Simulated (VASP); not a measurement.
Output of a VASP run:

File OSZICAR:
```
       N       E                     dE             d eps       ncg     rms          rms(c)
DAV:   1     0.234805258370E+03    0.23481E+03   -0.16678E+04  3856   0.218E+03
DAV:   2    -0.340593294525E+02   -0.26886E+03   -0.25723E+03  3640   0.449E+02
DAV:   3    -0.608718280053E+02   -0.26812E+02   -0.25152E+02  3852   0.146E+02
DAV:   4    -0.616907936004E+02   -0.81897E+00   -0.80512E+00  4390   0.277E+01
DAV:   5    -0.617100160211E+02   -0.19222E-01   -0.19188E-01  4240   0.416E+00    0.202E+01
DAV:   6    -0.572099302640E+02    0.45001E+01   -0.68332E+01  4250   0.106E+02    0.215E+01
DAV:   7    -0.547497712923E+02    0.24602E+01   -0.10491E+01  4104   0.456E+01    0.754E+00
DAV:   8    -0.548803683410E+02   -0.13060E+00   -0.81447E-01  4468   0.732E+00    0.324E+00
DAV:   9    -0.548898162985E+02   -0.94480E-02   -0.16190E-01  4286   0.353E+00    0.141E+00
DAV:  10    -0.548956344376E+02   -0.58181E-02   -0.21232E-02  4496   0.167E+00    0.649E-01
DAV:  11    -0.548974182055E+02   -0.17838E-02   -0.72950E-03  4808   0.796E-01    0.186E-01
DAV:  12    -0.548975292376E+02   -0.11103E-03   -0.68329E-04  3912   0.272E-01    0.671E-02
DAV:  13    -0.548974968901E+02    0.32347E-04   -0.78698E-05  4614   0.989E-02    0.223E-02
DAV:  14    -0.548975108830E+02   -0.13993E-04   -0.25067E-05  3766   0.481E-02    0.136E-02
DAV:  15    -0.548975058308E+02    0.50522E-05   -0.20434E-06  4076   0.132E-02    0.738E-03
DAV:  16    -0.548975040322E+02    0.17986E-05   -0.57264E-07  4184   0.785E-03    0.161E-03
DAV:  17    -0.548975030349E+02    0.99729E-06   -0.76264E-08  2012   0.285E-03    0.945E-04
DAV:  18    -0.548975032059E+02   -0.17093E-06   -0.25575E-08  1920   0.168E-03    0.370E-04
DAV:  19    -0.548975031988E+02    0.70668E-08   -0.79858E-09  1914   0.102E-03
   1 F= -.54897503E+02 E0= -.54898601E+02  d E =0.329455E-02  mag=     7.6530
```

File OUTCAR:
```
------------------------ aborting loop because EDIFF is reached ----------------------------------------
  FORCE on cell =-STRESS in cart. coord.  units (eV):
  Direction    XX          YY          ZZ          XY          YZ          ZX
  --------------------------------------------------------------------------------------
  Total       -3.6372923     -3.6372923     -3.6372923      0.0000000     -0.0000000      0.0000000
  in kB     -110.9652644   -110.9652644   -110.9652644      0.0000000     -0.0000000      0.0000000
  external PRESSURE =    -110.9652644 kB  Pullay stress =       0.0000000 kB
  volume of cell :       52.52
      direct lattice vectors                 reciprocal lattice vectors
     3.744845546  0.000000000  0.000000000     0.267033710  0.000000000  0.000000000
     0.000000000  3.744845546  0.000000000     0.000000000  0.267033710  0.000000000
     0.000000000  0.000000000  3.744845546     0.000000000  0.000000000  0.267033710
 POSITION                                       TOTAL-FORCE (eV/Angst)
 -----------------------------------------------------------------------------------
      0.00000      0.00000      0.00000         0.000000      0.000000      0.000000
      0.00000      1.87242      1.87242         0.000000      0.000000      0.000000
      1.87242      0.00000      1.87242         0.000000      0.000000      0.000000
      1.87242      1.87242      0.00000         0.000000      0.000000      0.000000
 -----------------------------------------------------------------------------------
    total drift:                               -0.000000      0.000000      0.000000
  FREE ENERGIE OF THE ION-ELECTRON SYSTEM (eV)
  ---------------------------------------------------
  free  energy   TOTEN  =       -54.8975031988 eV

  energy  without entropy=      -54.9007977457  energy(sigma->0) =      -54.89860138

 total charge

# of ion       s       p       d       tot
------------------------------------------
    1        0.859   0.876  10.001  11.735
    2        0.420   0.472   6.152   7.044
    3        0.420   0.472   6.152   7.044
    4        0.420   0.472   6.152   7.044
--------------------------------------------------
tot          2.118   2.293  28.456  32.868

 magnetization (x)

# of ion       s       p       d       tot
------------------------------------------
    1       -0.017  -0.195  -0.001  -0.212
    2        0.003  -0.047   2.751   2.706
    3        0.003  -0.047   2.751   2.706
    4        0.003  -0.047   2.751   2.706
--------------------------------------------------
tot         -0.009  -0.336   8.252   7.907
```
(Selected blocks of OUTCAR.)

**POSCAR**
```
GaFe3
1
    3.7448455463     0.0000000000     0.0000000000
    0.0000000000     3.7448455463     0.0000000000
    0.0000000000     0.0000000000     3.7448455463
Ga Fe
1 3
Direct
  0.0000000000   0.0000000000   0.0000000000
  0.0000000000   0.5000000000   0.5000000000
  0.5000000000   0.0000000000   0.5000000000
  0.5000000000   0.5000000000   0.0000000000
```

Question: Reconstruct the remaining input files.

Answer: One answer among several that fit: the input of the run itself, r2SCAN meta-GGA, plane waves, VASP's PBE PAW potentials (set 64).

KPOINTS:
```
Automatic
0
G
 8 8 8
0 0 0
```

**INCAR**
```
# general
SYSTEM  = GaFe3
PREC    = Accurate
ENCUT   = 480
LREAL   = .FALSE.
LASPH   = .TRUE.

# electronic loop
EDIFF   = 1E-7
NELM    = 100
ALGO    = Normal
LMAXMIX = 4
LMIXTAU = .TRUE.

# smearing
ISMEAR  = 1
SIGMA   = 0.1

# functional
METAGGA = R2SCAN

# spin
ISPIN   = 2

# ions
ISIF    = 2

# output
LWAVE   = .FALSE.
LCHARG  = .FALSE.
LORBIT  = 10
```

POTCAR, in this order: Ga_d Fe (PBE.64 set). Program: vasp_std. The INCAR's line for the spin-polarised start is left out here.

The run has a spin-polarised start.

The structure comes from a computed database's GaFe3 entry (Pm-3m); how it stands against other phases isn't given here. This cell was strained or had an atom moved on purpose.
